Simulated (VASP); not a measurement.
The cell holds one RbCl (rock salt) (110) slab, with vacuum along c, ions free to move until forces fall under 0.03 eV/Å, no reconstruction beyond this cell, dipole correction on. Ionisation potential and electron affinity count from the cell's own band edges, surface states included.

Given:

```xyz
16
Lattice="4.7372 0.0000 0.0000 0.0000 6.6994 0.0000 0.0000 0.0000 34.2212" Properties=species:S:1:pos:R:3 pbc="T T T"
Rb     0.0000     0.0000     8.9092
Rb     2.3686     3.3497    11.1100
Rb     0.0000     0.0000    13.5673
Rb     2.3686     3.3497    15.9220
Rb     0.0000     0.0000    18.2992
Rb     2.3686     3.3497    20.6539
Rb     0.0000     0.0000    23.1112
Rb     2.3686     3.3497    25.3119
Cl     2.3686     0.0000    11.1103
Cl     0.0000     3.3497     8.8674
Cl     2.3686     0.0000    15.9196
Cl     0.0000     3.3497    13.5731
Cl     2.3686     0.0000    20.6481
Cl     0.0000     3.3497    18.3016
Cl     2.3686     0.0000    25.3538
Cl     0.0000     3.3497    23.1109
```

Calculation: PBE GGA, VASP's PBE PAW potentials (set 64) (plane waves; VASP). Run with 400 eV cut-off, 4×3×1 Γ-centred mesh, Gaussian smearing of 0.050 eV, potentials Rb_sv Cl.

Slab and bulk use different k-meshes, so the surface energy is good to a few per cent at best.

Predict its surface energy, ionisation potential, electron affinity, band gap (on the k-mesh).

| Quantity | Value |
|---|---|
| surface energy | 0.22 J/m² |
| ionisation potential | 5.62 eV |
| electron affinity | 1.44 eV |
| band gap (on the k-mesh) | 4.17 eV |

The cell is a thin slab with vacuum, built from RbCl (rock salt): (110) face.
